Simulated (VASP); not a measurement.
Computed with PBEsol GGA, VASP's PBE PAW potentials (set 64) (plane waves; VASP).

A VASP calculation is set up with these files.

**POSCAR**
```
CdAs2
6.0889810
 -0.6533057659   0.6533057659   0.3826006735
  0.6533057659  -0.6533057659   0.3826006735
  0.6533057659   0.6533057659  -0.3826006735
Cd As
2 4
Direct
  0.7500000000   0.2500000000   0.5000000000
  0.0000000000   0.0000000000   0.0000000000
  0.3750000000   0.5667395444   0.6917395444
  0.3167395444   0.1250000000   0.6917395444
  0.8750000000   0.6832604556   0.3082604556
  0.4332604556   0.6250000000   0.3082604556
```

File KPOINTS:
```
Automatic mesh
0
Gamma
13 13 13
0 0 0
```

### INCAR
```
ALGO = Normal
CSHIFT = 0.1
EDIFF = 1E-7
ENCUT = 400
GGA = PS
ISMEAR = 0
LASPH = .True.
LCHARG = .False.
LMAXMIX = 4
LOPTICS = .True.
LREAL = .False.
LWAVE = .False.
NBANDS = 78
NEDOS = 1001
NELM = 100
PREC = Accurate
SIGMA = 0.01
SYSTEM = CdAs2
```

POTCAR, in this order: Cd As (PBE.64 set). Program: vasp_std.

Task: Predict the energy per atom (σ→0).

Result: 
| Item | Value |
|---|---|
| energy per atom (σ→0) | -3847 meV/atom |

**OSZICAR**
```
...
DAV:   8    -0.230837740034E+02    0.66712E-02   -0.39137E-02 36210   0.727E-01    0.324E-01
DAV:   9    -0.230832405093E+02    0.53349E-03   -0.13864E-03 35204   0.176E-01    0.109E-01
DAV:  10    -0.230832305646E+02    0.99448E-05   -0.21768E-04 34178   0.543E-02    0.380E-02
DAV:  11    -0.230832453212E+02   -0.14757E-04   -0.35216E-05 35202   0.180E-02    0.111E-02
DAV:  12    -0.230832496551E+02   -0.43339E-05   -0.41186E-06 34368   0.798E-03    0.673E-03
DAV:  13    -0.230832496164E+02    0.38697E-07   -0.46486E-07 36036   0.274E-03
   1 F= -.23083250E+02 E0= -.23083250E+02  d E =-.534894E-12
 imaginary and real dielectric function
```

The structure comes from a computed database's CdAs2 entry (I4_122); how it stands against other phases isn't given here. It was relaxed first.
